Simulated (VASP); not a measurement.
Here is the system:

```yaml
crystal:
  lattice:
    - [4.66878, 0.00000, 0.00000]
    - [0.00000, 4.85554, 0.00000]
    - [0.00000, 0.00000, 4.66878]
  atoms:
    - { symbol: Cs, position: [0.00000, 0.00000, 0.00000] }
    - { symbol: I, position: [0.50000, 0.50000, 0.50000] }
```

Level of theory: PBE GGA, VASP's PBE PAW potentials (set 64) (plane waves; VASP). Settings: 480 eV cut-off, 6×6×6 Γ-centred mesh, Gaussian smearing of 0.050 eV, potentials Cs_sv I.

Problem. What does the run give for the energy per atom (σ→0)?

Solution. 
```yaml
energy per atom (σ→0): -2.717 eV/atom
```

Total energies compare only between runs with the same potentials, cut-off and functional.

The compound is CsI in the CsCl type structure. This cell was strained or had an atom moved on purpose.
